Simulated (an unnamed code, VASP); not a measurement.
# HfTeSe: VASP beside the unnamed code

Wanted: the spread between two codes on one cell, functional and k mesh. The cell is taken from a series of runs on this material, whose earlier steps may have relaxed, scaled, displaced or heated it; both programs get it as it stands.

Main program and level: unnamed code; plane waves, with VASP 6.6.1 beside it; PBEsol.

### 1. The structure

The cell holds 3 atoms: 1 Hf, 1 Se and 1 Te. Its edges and angles: a = 3.755 Å, b = 3.783 Å, c = 30.000 Å, α = 90.0°, β = 90.0°, γ = 119.8°. Vacuum lies along c.

### 2. The unnamed code: zone-centre phonons, PBEsol

The unnamed code runs on its PAW soft_1 files.

Second derivatives magnify differences that forces hide, and they need a tight electronic threshold.

input.yaml reads:

```yaml
crystal:
  lattice:
    - [3.7547682315, 0.0, 0.0]
    - [-1.8773841158, 3.2845703776, 0.0]
    - [0.0, 0.0, 30.0]
  atoms:
    - { symbol: Hf, position: [0.0001020985, 0.0002041971, 0.3364617928] }
    - { symbol: Se, position: [0.3323168775, 0.6646337549, 0.386187568] }
    - { symbol: Te, position: [0.667581024, 0.335162048, 0.2740173058] }
  periodic: [true, true, false]
kpoints:
  mp_grid: { grid: [12, 12, 1] }
hamiltonian:
  xc: pbesol
  pseudopotentials: { kind: paw, paw: { folder: soft_1 }, xc_functional: pbe }
scf:
  occupations: { method: methfessel_paxton, width: 0.2 }
output:
  eigenvalues: true
phonons:
  method: dfpt
```

Launch:

```console
> dft run input.yaml --threads 4 --pin off --max-ram 16384MiB --backend cpu --events-out ev --progress --plain --runs-dir out
```

Numbers of over 12 decimals in the logs are rounded to 6 here.

Output:

```text
zone centre: on kpoints.mp_grid the ground state, and the responses unless they are solved on pairs of k-points, stand on 43 of the mesh's 144 k-points, reduced under 2 symmetry operations, with k and −k counted as one. Each operation leaves every solved displacement unchanged or reverses it
Engine: dft, x86_64-unknown-linux-gnu
Pseudopotentials: kind: paw
Pseudopotential: Hf, paw, valence charge 26, recommended cutoff 420 eV (normal), soft_1/Hf.paw
Pseudopotential: Se, paw, valence charge 16, recommended cutoff 420 eV (normal), soft_1/Se.paw
Pseudopotential: Te, paw, valence charge 16, recommended cutoff 420 eV (normal), soft_1/Te.paw
Functional definition: PBEsol
  exchange = pbesol_x
  correlation = pbesol_c
Crystal: 3 atoms, lattice volume = 369.984 Å³
Basis set: ecut = 420 eV, 7245 PW (Γ), exchange–correlation on 54×54×432 points (8 copies of the dense FFT grid, shifted against one another)
Bands: 35, of which v1, the nominal top of the filled ones, is band 29 counted from 1 (28 counted from 0)
Symmetry: 2 space group operations
k-points: 43 of 144 (time reversal used)
Non-local potential: Hf, projectors of the file, l = 0: 3, l = 1: 2, l = 2: 2, l = 3: 3
Non-local potential: Se, projectors of the file, l = 0: 2, l = 1: 2, l = 2: 3, l = 3: 1
Non-local potential: Te, projectors of the file, l = 0: 2, l = 1: 2, l = 2: 2, l = 3: 1
PAW form: soft (Blöchl's): semilocal exchange-correlation on the pseudo side does not see the compensation charge
PAW frozen core: Hf, regenerated for the run's functional, and the local potential with it (the file was generated under x = pbe(κ = 0.804, μ = 0.219515), c = pbe(β = 0.066725))
PAW frozen core: Se, regenerated for the run's functional, and the local potential with it (the file was generated under x = pbe(κ = 0.804, μ = 0.219515), c = pbe(β = 0.066725))
PAW frozen core: Te, regenerated for the run's functional, and the local potential with it (the file was generated under x = pbe(κ = 0.804, μ = 0.219515), c = pbe(β = 0.066725))
PAW one-centre angular grid: Hf, 590 points (default); XC on 64 Gauss nodes
PAW one-centre angular grid: Se, 590 points (default); XC on 64 Gauss nodes
PAW one-centre angular grid: Te, 590 points (default); XC on 64 Gauss nodes
Initial density: superposition of atomic densities (neutral atoms: chi_scale 0, normalization atom)
Initial wavefunctions: pseudopotential atomic-orbital guess
Functional: x = pbesol(κ = 0.804, μ = 0.123457), c = pbesol(β = 0.046)
iter 1 solved again at ethr=2.25e-3 eV; its pass at ethr=3.10e-3 eV (dr2=1.30e0 eV) is discarded
SCF iter   1: F=—  HF=-27928.115843 eV  |F-HF|=—  |Δ(HF+E_count)|=         —  Δρ=1.56e-2  dr2=1.33e0  ethr=2.25e-3  ⟨swp⟩=1.0  Hψ=10619  notcnv=0
preconditioner: auto → LDOS  [insulator: Δε(μ)=0.165 eV  Ē_g=11.632 eV  σ=0.200 eV  W_gap=0.57  n_scr=48 (ndim 8)  ℏωp=10.6 eV  f_vac=0.758  D(μ)=0.56/eV (n_scr^D=4)  ε∞_Penn≈1.8  β→1.0]
SCF iter   2: F=—  HF=-27928.099002 eV  |F-HF|=—  |Δ(HF+E_count)|=   1.68e-2  S|Δr|=    0.00e0  Δρ=1.18e-2  dr2=1.25e0  ethr=2.25e-3  ⟨swp⟩=4.9  Hψ=4843  notcnv=0  defer=25
SCF iter   3: F=—  HF=-27927.745905 eV  |F-HF|=—  |Δ(HF+E_count)|=   3.53e-1  S|Δr|=    0.00e0  Δρ=2.57e-3  dr2=9.97e-2  ethr=2.16e-3  ⟨swp⟩=3.9  Hψ=3963  notcnv=0  defer=47
SCF iter   4: F=—  HF=-27927.723666 eV  |F-HF|=—  |Δ(HF+E_count)|=   2.22e-2  S|Δr|=    0.00e0  Δρ=9.44e-4  dr2=3.73e-3  ethr=1.72e-4  ⟨swp⟩=3.0  Hψ=2946  notcnv=0  defer=47
SCF iter   5: F=—  HF=-27927.723280 eV  |F-HF|=—  |Δ(HF+E_count)|=   3.86e-4  S|Δr|=    0.00e0  Δρ=2.38e-4  dr2=2.17e-4  ethr=6.43e-6  ⟨swp⟩=3.0  Hψ=3209  notcnv=0  defer=47
SCF iter   6: F=—  HF=-27927.723321 eV  |F-HF|=—  |Δ(HF+E_count)|=   4.10e-5  S|Δr|=    0.00e0  Δρ=1.03e-4  dr2=4.13e-5  ethr=3.74e-7  ⟨swp⟩=3.2  Hψ=3126  notcnv=0  defer=47
SCF iter   7: F=—  HF=-27927.723319 eV  |F-HF|=—  |Δ(HF+E_count)|=   1.93e-6  S|Δr|=    0.00e0  Δρ=2.62e-5  dr2=4.78e-6  ethr=7.12e-8  ⟨swp⟩=2.9  Hψ=3255  notcnv=0  defer=47
SCF iter   8: F=—  HF=-27927.723402 eV  |F-HF|=—  |Δ(HF+E_count)|=   8.31e-5  S|Δr|=    0.00e0  Δρ=1.09e-5  dr2=5.87e-7  ethr=8.25e-9  ⟨swp⟩=3.1  Hψ=3200  notcnv=0  defer=47
SCF iter   9: F=—  HF=-27927.723403 eV  |F-HF|=—  |Δ(HF+E_count)|=   8.35e-7  S|Δr|=    0.00e0  Δρ=3.05e-6  dr2=4.53e-8  ethr=1.01e-9  ⟨swp⟩=2.5  Hψ=2792  notcnv=0  defer=47
SCF iter  10: F=—  HF=-27927.723403 eV  |F-HF|=—  |Δ(HF+E_count)|=   1.84e-7  S|Δr|=    0.00e0  Δρ=8.16e-7  dr2=2.70e-9  ethr=7.80e-11  ⟨swp⟩=3.1  Hψ=2543  notcnv=0  defer=47
SCF iter  11: F=—  HF=-27927.723403 eV  |F-HF|=—  |Δ(HF+E_count)|=   2.55e-8  S|Δr|=    0.00e0  Δρ=2.35e-7  dr2=2.16e-10  ethr=4.66e-12  ⟨swp⟩=3.2  Hψ=3264  notcnv=0  defer=47
SCF iter  12: F=—  HF=-27927.723403 eV  |F-HF|=—  |Δ(HF+E_count)|=  7.13e-10  S|Δr|=    0.00e0  Δρ=6.86e-8  dr2=1.03e-11  ethr=1.00e-12  ⟨swp⟩=2.8  Hψ=2574  notcnv=0  defer=47
SCF iter  13: F=-27927.723403 eV  HF=-27927.723403 eV  |F-HF|=1.31e-10  |Δ(HF+E_count)|=  8.04e-10  S|Δr|=    0.00e0  Δρ=2.30e-8  dr2=2.79e-12  ethr=1.00e-12  ⟨swp⟩=22.2  Hψ=11553  notcnv=0
SCF 1 converged in 13 iterations: F = -27927.723403 eV  dr2 = 2.79e-12
  greatest PAW one-centre occupation: 1.000 electrons in one spin orbital (limit 2), on the Se atom at site 1 (counted from 0), in its partial waves of l = 2
DFPT response loops at Γ: preconditioner auto → none (partly filled bands, converged f_vac=0.766); β = 0.50; Broyden in place of MSR1
SCF converged after 13 iterations
Stability not checked: this state was not tested for a lower state beside it, because cold or Methfessel-Paxton smearing, or corrected tetrahedra, fill the levels in a way that the test cannot read (fill_not_monotonic; see scf.lower_state_search)
Free energy (F): -27927.723403 eV
Harris-Foulkes:  -27927.723403 eV  (|F-HF|=1.31e-10)
Internal energy: -27927.719498 eV  (E = F + TS)
E sigma→0 (E₀):  -27927.722427 eV
Entropy (-TS):   -0.003905 eV (-1.302 meV/atom)
Fermi energy:    -4.798751 eV
--- Per-component energies (eV) ---
  E_band       = -1693.183908
  E_kinetic    = 690.674235
  E_local      = -158360.048196  (includes V_loc(G=0)·N_el)
  E_nonlocal   = -217.214763
  E_hartree    = 78643.974219
  E_xc         = -470.051705
  E_vxc        = -446.037068  (∫ρ·V_xc dr)
  E_paw        = -14257.007058  (= ΣΔE_a)
  E_vpaw       = -648.506321  (= ΣTr[D̂ρ^β])
  E_aug_tail   = -0.000188  (compensation charges beyond the density's cutoff)
  E_ewald      = 66039.319640
  E_core_change = 2.634319  (= ΣΔE_core)
  E_smearing   = -0.003905  (= −TS)
  E_closure    = 0.000000  (closes the sum)
  Σ components = -27927.723403   (vs F -27927.723403, Δ=0.00e0)
--- Band table (eV; the first three rows and the last of 43) ---
  k-point 0: bands = [... 25 lower, -7.5417, -6.6521, -4.4566, -4.3816, -3.8539, -3.7736, -3.5570, -1.2304 (-1.2305°), ... 2 higher]
  k-point 1: bands = [... 25 lower, -7.5204, -6.4473, -5.2754, -4.7582, -3.8255, -3.3793, -3.2306, -1.1046 (-1.1046°), ... 2 higher]
  k-point 2: bands = [... 25 lower, -7.4784, -6.6034, -6.1186, -5.2294, -4.0601, -2.8821, -2.8773, -1.3974 (-1.3974°), ... 2 higher]
  k-point 42: bands = [... 25 lower, -8.1977, -7.7310, -7.3902, -6.7885, -3.4594, -3.0002, -1.8750, -1.2128, ... 2 higher]
  ° read free of the cell's end (the report's vacuum.weakly_bound_levels)
--- Phonons (Γ-DFPT): 9 representative perturbations + reference, on 43 of 144 k-points (Σ response iterations 37) ---
  k mesh reduced under 2 symmetry operations, with k and −k counted as one. Each operation leaves every solved displacement unchanged or reverses it
  ASR residual: 2.099e-4 → 0.000e0 eV/Å²; symmetrization residual: 2.267e-5 eV/Å²
  ASR residual per site (eV/Å²): 2.10e-4 1.74e-4 6.27e-5
  Γ frequencies (cm⁻¹): 0.00 0.00 0.00 90.98 92.23 142.64 143.16 160.15 213.02
  non-analytic LO–TO correction: not included (Born effective charges unavailable; polar crystals: no LO–TO splitting at Γ)
```

The job ended after 89 s (4 threads of Intel Xeon 6975P-C (Granite Rapids), shared host; peak memory 2.1 GiB).

In the SCF lines HF is the Harris–Foulkes energy and dr2 the Hartree energy of the density residual, in eV; the loop may stop once dr2 is under the threshold and the program's other checks hold. Hψ counts applications of the Hamiltonian.

[end of part 1 of 2]

[Lines on the potential files, build, host, timing and source positions are cut from VASP's logs without a mark.]

[Logs are printed without paths, hosts, clocks, repeated set-up lines and the standing remarks that a program may print on its own settings, such as how far it seeks lower states.]

[Hosts, paths, dates, database ids (printed as entryN), source tags and the programs' standing remarks are cut or masked in the printed files.]

[VASP runs that did not converge can be left out without a line of their own.]
